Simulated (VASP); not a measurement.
Band gaps of GaN (zinc blende) from VASP (PAW), without and with spin-orbit coupling. Semilocal levels are at their own relaxed cell, hybrids and mBJ at PBE's; 0.00 means no gap at that level.

The cell of the LDA run:

GaN is taken in the cubic space group F-43m (No. 216), the zinc blende structure, Pearson symbol cF8. Conventional cell: a = 4.464 Å, b = 4.464 Å, c = 4.464 Å, α = 90.00°, β = 90.00°, γ = 90.00°. Ga on 4a has 4 N at 1.933 Å (tetrahedral). N on 4d sees 4 Ga at 1.933 Å (tetrahedral). (Neighbours: up to the widest gap in distance over summed covalent radii, below 1.35, at either atom; cation-cation and far metal-metal contacts left out.)
(The calculation used a cell of 2 atoms; values per cell refer to that cell.)

```json
[
 {"level": "LDA", "gap without SOC (eV)": "1.93", "gap with SOC (eV)": "1.93", "shift (eV)": "-0.00"},
 {"level": "PBE", "gap without SOC (eV)": "1.54", "gap with SOC (eV)": "?", "shift (eV)": "?"},
 {"level": "r2SCAN", "gap without SOC (eV)": "2.13", "gap with SOC (eV)": "?", "shift (eV)": "?"}
]
```

What belongs in the gaps?

- PBE, gap with SOC (eV): 1.53
- PBE, shift (eV): -0.01
- r2SCAN, gap with SOC (eV): 2.12
- r2SCAN, shift (eV): -0.00 (from the unrounded gaps, 2.1265 and 2.1234 eV)

Spin-orbit coupling lowers the gap by less than 0.01 eV at all three levels, so differences between these shifts in the second decimal are rounding.

Only levels that ran to the end are used. Left out are those held back, those with too coarse a band path, GW runs whose mesh misses a band edge, hybrids' fits of cells that aren't cubic and levels without matching references; a question may draw on a part of the rest.

The compound is GaN in the zinc blende structure, a metastable form; wurtzite is the usual one.
